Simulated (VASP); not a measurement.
Output of a VASP run:

**OSZICAR**
```
       N       E                     dE             d eps       ncg     rms          rms(c)
DAV:   1     0.189767712789E+03    0.18977E+03   -0.10372E+04  1600   0.124E+03
DAV:   2    -0.414087254463E+01   -0.19391E+03   -0.19117E+03  1872   0.343E+02
DAV:   3    -0.203278927961E+02   -0.16187E+02   -0.15780E+02  2432   0.983E+01
DAV:   4    -0.207103265597E+02   -0.38243E+00   -0.38199E+00  2288   0.150E+01
DAV:   5    -0.207247767259E+02   -0.14450E-01   -0.14450E-01  2496   0.242E+00    0.142E+01
DAV:   6    -0.147569920587E+02    0.59678E+01   -0.34595E+01  2328   0.557E+01    0.928E+00
DAV:   7    -0.147467114829E+02    0.10281E-01   -0.30838E+00  2008   0.148E+01    0.462E+00
DAV:   8    -0.149379518142E+02   -0.19124E+00   -0.23545E+00  2064   0.113E+01    0.288E+00
DAV:   9    -0.148609158544E+02    0.77036E-01   -0.15415E+00  2344   0.106E+01    0.104E+00
DAV:  10    -0.148740183312E+02   -0.13102E-01   -0.31462E-01  2328   0.398E+00    0.794E-01
DAV:  11    -0.148763876863E+02   -0.23694E-02   -0.16875E-02  2392   0.117E+00    0.512E-01
DAV:  12    -0.148715554644E+02    0.48322E-02   -0.45054E-02  2496   0.167E+00    0.112E-01
DAV:  13    -0.148720544026E+02   -0.49894E-03   -0.58064E-03  2200   0.638E-01    0.117E-01
DAV:  14    -0.148718742700E+02    0.18013E-03   -0.13712E-03  2472   0.350E-01    0.301E-02
DAV:  15    -0.148718631796E+02    0.11090E-04   -0.18213E-04  2576   0.108E-01    0.108E-02
DAV:  16    -0.148718630809E+02    0.98684E-07   -0.59508E-06  1976   0.200E-02
   1 F= -.14871863E+02 E0= -.14871957E+02  d E =0.282951E-03
```

File OUTCAR:
```
------------------------ aborting loop because EDIFF is reached ----------------------------------------
  FORCE on cell =-STRESS in cart. coord.  units (eV):
  Direction    XX          YY          ZZ          XY          YZ          ZX
  --------------------------------------------------------------------------------------
  Total        0.7724680      0.7724682      0.0736728     -0.0000000      0.0000000      0.0000000
  in kB       20.3177794     20.3177853      1.9377725     -0.0000000      0.0000000      0.0000000
  external PRESSURE =      14.1911124 kB  Pullay stress =       0.0000000 kB
  volume of cell :       60.91
      direct lattice vectors                 reciprocal lattice vectors
     1.739100000 -3.012210000  0.000000000     0.287505031 -0.165991083  0.000000000
     1.739100000  3.012210000  0.000000000     0.287505031  0.165991083  0.000000000
     0.000000000  0.000000000  5.814000000     0.000000000  0.000000000  0.171998624
  FREE ENERGIE OF THE ION-ELECTRON SYSTEM (eV)
  ---------------------------------------------------
  free  energy   TOTEN  =       -14.8718630809 eV

  energy  without entropy=      -14.8721460317  energy(sigma->0) =      -14.87195740

 total charge

# of ion       s       p       d       tot
------------------------------------------
    1        2.205   6.208   1.456   9.869
    2        1.353   2.392   0.000   3.745
    3        1.353   2.392   0.000   3.745
--------------------------------------------------
tot          4.910  10.992   1.456  17.358
```
(Selected blocks of OUTCAR.)

POSCAR:
```
TiS2
1
    1.7391000000    -3.0122100000     0.0000000000
    1.7391000000     3.0122100000     0.0000000000
    0.0000000000     0.0000000000     5.8140000000
Ti S
1 2
Direct
  0.0000000000   0.0000000000   0.0000000000
  0.3333330000   0.6666670000   0.2500000000
  0.6666670000   0.3333330000   0.7500000000
```

Problem. Reconstruct the remaining input files.

Solution. This is not unique; one that fits is the input of the run itself, PBE GGA + U (Dudarev), plane waves, VASP's PBE PAW potentials (set 64).

KPOINTS:
```
K-points
0
G
 9 9 5
```

### INCAR
```
ALGO  =  Normal
EDIFF  =  1E-6
ENCUT  =  400
GGA  =  PE
ISIF  =  2
ISMEAR  =  1
LASPH  =  .TRUE.
LCHARG  =  .FALSE.
LDAU  =  .TRUE.
LDAUJ  =  0 0
LDAUL  =  2 -1
LDAUPRINT  =  1
LDAUTYPE  =  2
LDAUU  =  8.0 0
LMAXMIX  =  4
LORBIT  =  10
LREAL  =  .FALSE.
LWAVE  =  .FALSE.
NELM  =  100
PREC  =  Accurate
SIGMA  =  0.1
SYSTEM  =  TiS2
```

POTCAR, in this order: Ti_sv S (PBE.64 set). Program: vasp_std.

The compound is TiS2 in the 1T layered structure. The cell was not relaxed at this level. The run is one of a series of settings (LDAU = .TRUE., LDAUJ = 0 0, LDAUL = 2 -1, LDAUTYPE = 2, LDAUU = 8.0 0 against the base run), some of them coarse on purpose.
